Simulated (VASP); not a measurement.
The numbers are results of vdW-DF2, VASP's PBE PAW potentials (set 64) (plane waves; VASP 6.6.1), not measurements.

VASP input:

**KPOINTS**
```
k-points along high-symmetry lines
15
Line-mode
Reciprocal
  0.000000   0.000000   0.000000 ! GAMMA
 -0.500000  -0.500000   0.000000 ! X

 -0.500000  -0.500000   0.000000 ! X
 -0.375000  -0.375000   0.250000 ! U

 -0.375000  -0.000000   0.375000 ! K
  0.000000   0.000000   0.000000 ! GAMMA

  0.000000   0.000000   0.000000 ! GAMMA
 -0.000000  -0.000000   0.500000 ! L

 -0.000000  -0.000000   0.500000 ! L
 -0.500000  -0.250000   0.250000 ! W

 -0.500000  -0.250000   0.250000 ! W
 -0.500000  -0.500000   0.000000 ! X
```

### INCAR
```
# general
SYSTEM   = SiC
PREC     = Accurate
ENCUT    = 520
LREAL    = .FALSE.
LASPH    = .TRUE.
ICHARG   = 11

# electronic loop
EDIFF    = 1E-7
NELM     = 100
ALGO     = Normal

# smearing
ISMEAR   = 0
SIGMA    = 0.05

# functional
GGA      = ML
LUSE_VDW = .TRUE.
AGGAC    = 0.0
ZAB_VDW  = -1.8867

# output
LWAVE    = .FALSE.
LCHARG   = .FALSE.
LORBIT   = 11
```

File POSCAR:
```
SiC
1
    0.0000000000     2.2131349014     2.2131349014
    2.2131349014     0.0000000000     2.2131349014
    2.2131349014     2.2131349014     0.0000000000
Si C
1 1
Direct
  0.0000000000   0.0000000000   0.0000000000
  0.2500000000   0.2500000000   0.2500000000
```

POTCAR, in this order: Si C (PBE.64 set). Program: vasp_std. Read from the step before: CHGCAR.

Output of the run:

OSZICAR:
```
       N       E                     dE             d eps       ncg     rms          rms(c)
DAV:   1     0.100442805464E+02    0.10044E+02   -0.40579E+03  1488   0.833E+02
DAV:   2    -0.984641232528E+01   -0.19891E+02   -0.18906E+02  2200   0.100E+02
DAV:   3    -0.101444146679E+02   -0.29800E+00   -0.29800E+00  1584   0.156E+01
DAV:   4    -0.101454823060E+02   -0.10676E-02   -0.10676E-02  2376   0.103E+00
DAV:   5    -0.101454833179E+02   -0.10119E-05   -0.10125E-05  1608   0.199E-02
DAV:   6    -0.101454833223E+02   -0.43574E-08   -0.43638E-08  2272   0.104E-03
   1 F= -.10145483E+02 E0= -.10145483E+02  d E =-.127170E-13
```

### OUTCAR
```
 val. band max:        7.5927333439   @ k =   0.0000   0.0000   0.0000

 cond. band min:       9.5544139517   @ k =  -0.5000  -0.5000   0.0000



 k-point     1 :       0.0000    0.0000    0.0000
  band No.  band energies     occupation
      1      -7.2722      2.00000
      2       7.5927      2.00000
      3       7.5927      2.00000
      4       7.5927      2.00000
      5      13.5292      0.00000
      6      14.7177      0.00000
      7      14.7177      0.00000
      8      14.7177      0.00000

 k-point     2 :      -0.0357   -0.0357    0.0000
  band No.  band energies     occupation
      1      -7.2407      2.00000
      2       7.4858      2.00000
      3       7.5303      2.00000
      4       7.5303      2.00000
      5      13.6287      0.00000
      6      14.6290      0.00000
      7      14.8090      0.00000
      8      14.8090      0.00000

 k-point     3 :      -0.0714   -0.0714    0.0000
  band No.  band energies     occupation
      1      -7.1458      2.00000
      2       7.1870      2.00000
      3       7.3544      2.00000
      4       7.3544      2.00000
      5      13.8889      0.00000
      6      14.3848      0.00000
      7      15.0712      0.00000
      8      15.0712      0.00000

 k-point     4 :      -0.1071   -0.1071    0.0000
  band No.  band energies     occupation
      1      -6.9883      2.00000
      2       6.7450      2.00000
      3       7.0927      2.00000
      4       7.0927      2.00000
      5      13.9504      0.00000
      6      14.2966      0.00000
      7      15.4746      0.00000
      8      15.4746      0.00000

 k-point     5 :      -0.1429   -0.1429    0.0000
  band No.  band energies     occupation
      1      -6.7689      2.00000
      2       6.2064      2.00000
      3       6.7778      2.00000
      4       6.7778      2.00000
      5      13.5032      0.00000
      6      14.5876      0.00000
      7      15.9837      0.00000
      8      15.9837      0.00000
...
```

The density is held fixed in this step, so its total energy and stress have no physical meaning.

The compound is SiC in the zinc blende structure. It was relaxed first.
